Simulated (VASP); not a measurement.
Level of theory: PBE GGA with D3 dispersion (Becke-Johnson damping), VASP's PBE PAW potentials (set 64) (plane waves; VASP).

Input for VASP

KPOINTS:
```
Automatic mesh
0
Gamma
6 6 1
0 0 0
```

POSCAR:
```
C on Pd
1
    4.9200000000     0.0000000000     0.0000000000
   -2.4600000000     4.2608450000     0.0000000000
    0.0000000000     0.0000000000    24.6376780000
Pd C
12 8
Direct
  0.0000000000   0.0000000000   0.3086323229
  0.3332773540   0.3332773540   0.3974357058
  0.3350639387   0.0000000000   0.4844795833
  0.0000000000   0.0000000000   0.5720888515
  0.3333330000   0.6666670000   0.3086164799
  0.6667226460   0.0000000000   0.3974357058
  0.6649360613   0.6649360613   0.4844795833
  0.3333330000   0.6666670000   0.5739653691
  0.6666670000   0.3333330000   0.3086164799
  0.0000000000   0.6667226460   0.3974357058
  0.0000000000   0.3350639387   0.4844795833
  0.6666670000   0.3333330000   0.5739653691
  0.3331600110   0.1666101782   0.6959501970
  0.1666101782   0.3331600110   0.6959501970
  0.3333330000   0.6666670000   0.6955680392
  0.1665508328   0.8333898218   0.6959501970
  0.8333898218   0.1665508328   0.6959501970
  0.6666670000   0.3333330000   0.6955680392
  0.8334491672   0.6668399890   0.6959501970
  0.6668399890   0.8334491672   0.6959501970
```

**INCAR**
```
# general
SYSTEM  = C on Pd
PREC    = Normal
ENCUT   = 450
LREAL   = Auto   # projection in real space or not
LASPH   = .TRUE.   # aspherical one-centre terms
SYMPREC = 1E-4

# electronic loop
EDIFF   = 1E-6
NELM    = 100
NELMIN  = 4
ALGO    = Normal
LMAXMIX = 4   # l cut-off of mixed one-centre charges

# smearing
ISMEAR  = 1
SIGMA   = 0.1

# functional
GGA     = PE   # PBE
IVDW    = 12

# output
LWAVE   = .FALSE.
LCHARG  = .FALSE.
LORBIT  = 11   # lm-projected
LVHAR   = .TRUE.

# other
LDIPOL  = .TRUE.
IDIPOL  = 3
DIPOL   = 0.5 0.5 0.5
```

POTCAR, in this order: Pd C (PBE.64 set). Program: vasp_std. Read from the step before: WAVECAR.

The run wrote:

OSZICAR:
```
       N       E                     dE             d eps       ncg     rms          rms(c)
DAV:   1    -0.132529694826E+03   -0.13253E+03   -0.11848E-02  1458   0.465E-01    0.534E-01
DAV:   2    -0.132610554265E+03   -0.80859E-01   -0.37542E-01  1488   0.281E+00    0.273E+00
DAV:   3    -0.132526368360E+03    0.84186E-01   -0.23249E-01  1487   0.239E+00    0.390E-01
DAV:   4    -0.132527906077E+03   -0.15377E-02   -0.22313E-02  1338   0.496E-01    0.432E-01
DAV:   5    -0.132526087855E+03    0.18182E-02   -0.15391E-02  1398   0.373E-01    0.152E-01
DAV:   6    -0.132525971807E+03    0.11605E-03   -0.12512E-03  1354   0.134E-01    0.459E-02
DAV:   7    -0.132525951886E+03    0.19921E-04   -0.86922E-05  1280   0.509E-02    0.218E-02
DAV:   8    -0.132525949826E+03    0.20604E-05   -0.17699E-05  1384   0.167E-02    0.571E-03
DAV:   9    -0.132525950478E+03   -0.65252E-06   -0.20246E-06   787   0.677E-03
   1 F= -.13986097E+03 E0= -.13985592E+03  d E =-.151461E-01
```

**OUTCAR**
```
------------------------ aborting loop because EDIFF is reached ----------------------------------------
 Edisp (eV)   -7.33502
  FORCE on cell =-STRESS in cart. coord.  units (eV):
  Direction    XX          YY          ZZ          XY          YZ          ZX
  --------------------------------------------------------------------------------------
  Total     -11.40359   -11.40359     0.14121    -0.00000     0.00000     0.00000
  in kB     -35.37460   -35.37460     0.43803    -0.00000     0.00000     0.00000
  external pressure =      -23.44 kB  Pullay stress =        0.00 kB
  volume of cell :      516.49
      direct lattice vectors                 reciprocal lattice vectors
     4.920000000  0.000000000  0.000000000     0.203252033  0.117347615  0.000000000
    -2.460000000  4.260845000  0.000000000     0.000000000  0.234695231  0.000000000
     0.000000000  0.000000000 24.637678000     0.000000000  0.000000000  0.040588240
 POSITION                                       TOTAL-FORCE (eV/Angst)
 -----------------------------------------------------------------------------------
      0.00000      0.00000      7.60398         0.000000      0.000000     -0.005973
      0.81986      1.42004      9.79189        -0.001777     -0.003078      0.001402
      1.64851      0.00000     11.93645        -0.000860      0.000000     -0.005515
      0.00000      0.00000     14.09494         0.000000      0.000000      0.030236
     -0.00000      2.84056      7.60359         0.000000      0.000000     -0.021500
      3.28028      0.00000      9.79189         0.003555      0.000000      0.001402
      1.63574      2.83319     11.93645         0.000430      0.000745     -0.005515
     -0.00000      2.84056     14.14117         0.000000      0.000000      0.004302
      2.46000      1.42028      7.60359         0.000000      0.000000     -0.021500
     -1.64014      2.84080      9.79189        -0.001777      0.003078      0.001402
     -0.82426      1.42766     11.93645         0.000430     -0.000745     -0.005515
      2.46000      1.42028     14.14117         0.000000      0.000000      0.004302
      1.22929      0.70990     17.14660         0.011754     -0.028258      0.001961
      0.00015      1.41954     17.14660        -0.030349     -0.003950      0.001961
     -0.00000      2.84056     17.13718         0.000000      0.000000      0.005352
     -1.23071      3.55094     17.14660         0.011754      0.028258      0.001961
      3.69056      0.70965     17.14660         0.018596      0.024308      0.001961
      2.46000      1.42028     17.13718         0.000000      0.000000      0.005352
      2.46014      2.84130     17.14660        -0.030349      0.003950      0.001961
      1.23057      3.55120     17.14660         0.018596     -0.024308      0.001961
 -----------------------------------------------------------------------------------
    total drift:                                0.000004      0.000006     -0.053535
  FREE ENERGIE OF THE ION-ELECTRON SYSTEM (eV)
  ---------------------------------------------------
  free  energy   TOTEN  =      -139.8609715608 eV

  energy  without entropy=     -139.8458255054  energy(sigma->0) =     -139.85592288

 total charge

# of ion       s       p       d       tot
------------------------------------------
    1        0.446   0.309   8.485   9.240
    2        0.472   0.454   8.448   9.374
    3        0.472   0.454   8.450   9.375
    4        0.448   0.319   8.508   9.276
    5        0.446   0.309   8.485   9.240
    6        0.472   0.454   8.448   9.374
    7        0.472   0.454   8.450   9.375
    8        0.439   0.316   8.509   9.264
    9        0.446   0.309   8.485   9.240
   10        0.472   0.454   8.448   9.374
   11        0.472   0.454   8.450   9.375
   12        0.439   0.316   8.509   9.264
   13        0.867   1.792   0.000   2.659
   14        0.867   1.792   0.000   2.659
   15        0.866   1.791   0.000   2.658
   16        0.867   1.792   0.000   2.659
   17        0.867   1.792   0.000   2.659
   18        0.866   1.791   0.000   2.658
   19        0.867   1.792   0.000   2.659
   20        0.867   1.792   0.000   2.659
--------------------------------------------------
tot         12.434  18.932 101.676 133.042
```
(Selected blocks of OUTCAR.)

The palladium slab is stretched in the plane to fit graphene's lattice, and the negative in-plane stress shows that the cell would shrink in the plane if it were let go. As the cell also holds vacuum, its pressure isn't that of a bulk crystal.

The cell is a stack of two materials on one in-plane lattice.
